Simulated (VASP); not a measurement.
```
FeSi
1.0
    4.44682     0.00000     0.00000
    0.00000     4.44682     0.00000
    0.00000     0.00000     4.44682
Fe Si
4 4
Direct
  0.86339   0.63661   0.36339
  0.36339   0.86339   0.63661
  0.13661   0.13661   0.13661
  0.63661   0.36339   0.86339
  0.15907   0.34093   0.65907
  0.65907   0.15907   0.34093
  0.84093   0.84093   0.84093
  0.34093   0.65907   0.15907
```

Computed with PBE GGA, VASP's PBE PAW potentials (set 64) (plane waves; VASP 6.6.1). Numerical set-up: 480 eV cut-off, 8×8×8 Γ-centred mesh, Gaussian smearing of 0.050 eV, potentials Fe Si.

Each row applies one change to this cell, which was relaxed at other settings and keeps the small stress of the first row; at a fixed cut-off the stress holds a Pulay part, so it need not integrate to ΔE exactly. Stress is in GPa, positive when the cell is compressed; gaps are those on the k-mesh, and 0.00 means metallic.

```json
[
 {"change": "none", "ΔE (meV/atom)": "0.0", "σxx": "0.16", "σyy": "0.16", "σzz": "0.16", "largest shear component, with its sign (GPa)": "0.00", "largest force (eV/Å)": "0.016", "gap (eV)": "0.16"},
 {"change": "uniaxial strain of +0.5 % along z with the ions relaxed", "ΔE (meV/atom)": "0.2", "σxx": "-0.46", "σyy": "-0.46", "σzz": "-1.68", "largest shear component, with its sign (GPa)": "0.00", "largest force (eV/Å)": "0.003", "gap (eV)": "0.15"},
 {"change": "uniaxial strain of -0.5 % along z with the ions relaxed", "ΔE (meV/atom)": "0.4", "σxx": "0.93", "σyy": "0.93", "σzz": "2.23", "largest shear component, with its sign (GPa)": "0.00", "largest force (eV/Å)": "0.004", "gap (eV)": "0.15"},
 {"change": "uniaxial strain of +1.0 % along z with the ions relaxed", "ΔE (meV/atom)": "1.1", "σxx": "-1.10", "σyy": "-1.09", "σzz": "-3.47", "largest shear component, with its sign (GPa)": "0.00", "largest force (eV/Å)": "0.005", "gap (eV)": "0.14"},
 {"change": "uniaxial strain of -1.0 % along z with the ions relaxed", "ΔE (meV/atom)": "1.5", "σxx": "1.60", "σyy": "1.62", "σzz": "4.26", "largest shear component, with its sign (GPa)": "0.00", "largest force (eV/Å)": "0.004", "gap (eV)": "0.14"},
 {"change": "uniaxial strain of +1.5 % along z with the ions relaxed", "ΔE (meV/atom)": "___", "σxx": "___", "σyy": "___", "σzz": "___", "largest shear component, with its sign (GPa)": "___", "largest force (eV/Å)": "___", "gap (eV)": "___"},
 {"change": "uniaxial strain of -1.5 % along z with the ions relaxed", "ΔE (meV/atom)": "3.4", "σxx": "2.36", "σyy": "2.39", "σzz": "6.46", "largest shear component, with its sign (GPa)": "0.00", "largest force (eV/Å)": "0.003", "gap (eV)": "0.14"},
 {"change": "uniaxial strain of +2.0 % along z with the ions relaxed", "ΔE (meV/atom)": "4.6", "σxx": "-2.39", "σyy": "-2.33", "σzz": "-6.78", "largest shear component, with its sign (GPa)": "0.00", "largest force (eV/Å)": "0.003", "gap (eV)": "0.12"},
 {"change": "uniaxial strain of -2.0 % along z with the ions relaxed", "ΔE (meV/atom)": "___", "σxx": "___", "σyy": "___", "σzz": "___", "largest shear component, with its sign (GPa)": "___", "largest force (eV/Å)": "___", "gap (eV)": "___"},
 {"change": "uniaxial strain of +2.5 % along z with the ions relaxed", "ΔE (meV/atom)": "7.2", "σxx": "-3.00", "σyy": "-2.91", "σzz": "-8.31", "largest shear component, with its sign (GPa)": "0.00", "largest force (eV/Å)": "0.004", "gap (eV)": "0.12"},
 {"change": "uniaxial strain of -2.5 % along z with the ions relaxed", "ΔE (meV/atom)": "9.4", "σxx": "3.87", "σyy": "3.97", "σzz": "11.12", "largest shear component, with its sign (GPa)": "0.00", "largest force (eV/Å)": "0.004", "gap (eV)": "0.12"},
 {"change": "uniaxial strain of +3.0 % along z with the ions relaxed", "ΔE (meV/atom)": "10.3", "σxx": "-3.59", "σyy": "-3.48", "σzz": "-9.76", "largest shear component, with its sign (GPa)": "0.00", "largest force (eV/Å)": "0.001", "gap (eV)": "0.11"},
 {"change": "uniaxial strain of -3.0 % along z with the ions relaxed", "ΔE (meV/atom)": "13.7", "σxx": "4.66", "σyy": "4.80", "σzz": "13.59", "largest shear component, with its sign (GPa)": "0.00", "largest force (eV/Å)": "0.004", "gap (eV)": "0.11"}
]
```

Task: Fill in the missing entries.

Result: 
- uniaxial strain of -2.0 % along z with the ions relaxed, ΔE (meV/atom): 6.0
- uniaxial strain of -2.0 % along z with the ions relaxed, σxx: 3.08
- uniaxial strain of -2.0 % along z with the ions relaxed, σyy: 3.14
- uniaxial strain of -2.0 % along z with the ions relaxed, σzz: 8.71
- uniaxial strain of -2.0 % along z with the ions relaxed, largest shear component, with its sign (GPa): 0.00
- uniaxial strain of -2.0 % along z with the ions relaxed, largest force (eV/Å): 0.003
- uniaxial strain of -2.0 % along z with the ions relaxed, gap (eV): 0.13
- uniaxial strain of +1.5 % along z with the ions relaxed, ΔE (meV/atom): 2.6
- uniaxial strain of +1.5 % along z with the ions relaxed, σxx: -1.74
- uniaxial strain of +1.5 % along z with the ions relaxed, σyy: -1.71
- uniaxial strain of +1.5 % along z with the ions relaxed, σzz: -5.17
- uniaxial strain of +1.5 % along z with the ions relaxed, largest shear component, with its sign (GPa): 0.00
- uniaxial strain of +1.5 % along z with the ions relaxed, largest force (eV/Å): 0.004
- uniaxial strain of +1.5 % along z with the ions relaxed, gap (eV): 0.13

Failed runs are left out, and for metals the shear rows, which the mesh's noise covers.

The compound is FeSi in the B20 structure. The run is not spin-polarised, so no magnetic state was tried.
